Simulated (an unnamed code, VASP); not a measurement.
## Two plane-wave programs on ZnP

```
Zn P
1.0
     3.41939    0.00000    0.00000
     0.00000    3.41939    0.00000
     0.00000    0.00000    3.41939
Zn P
1 1
Direct
  0.00000 0.00000 0.00000
  0.50000 0.50000 0.50000
```

The cell was built by a generator and needn't be a form met in nature.

Alike in both runs: task band structure; functional LDA; k mesh 8 × 8 × 8; occupations fermi-dirac, width 0.05 eV; no spin polarisation.

```csv
,VASP,unnamed code
version,VASP 6.6.1,unnamed code
potentials or method,"VASP PAW LDA potentials, release 64 (Zn, P)",unnamed-code PAW
plane-wave cutoff (eV),520,420
valence electrons in the cell,17,17
```

|  | VASP | unnamed code | unnamed code less VASP |
| --- | --- | --- | --- |
| gap on the k mesh at the Fermi level (eV) | none | none | - |
| pressure (GPa) | -16.2 | -16.2 | -0.05 |

A gap of «none» marks a metal or a gap that the smearing closes.

Caveats: the PAW data sets come from PBE, with cores solved anew for the run's functional, which leaves a small shift of forces and pressure (unnamed code).

Time and hardware:

|  | VASP | unnamed code |
| --- | --- | --- |
| wall time | not given | 1.7 s |
| run on | 1 core | 2 threads |
| processor | Intel Xeon Platinum 8488C (Sapphire Rapids) | Arm Neoverse V2 |
| launch command | `mpirun -np 1 vasp_std > vasp.out` | `dft run input.yaml --threads 2 --pin off --max-ram 5632MiB --backend cpu --events-out ev --progress --plain --runs-dir out` |

Each time is that of a single run on a shared host, so it is rough. A run may also have computed things that aren't shown. The unnamed code was a development build.
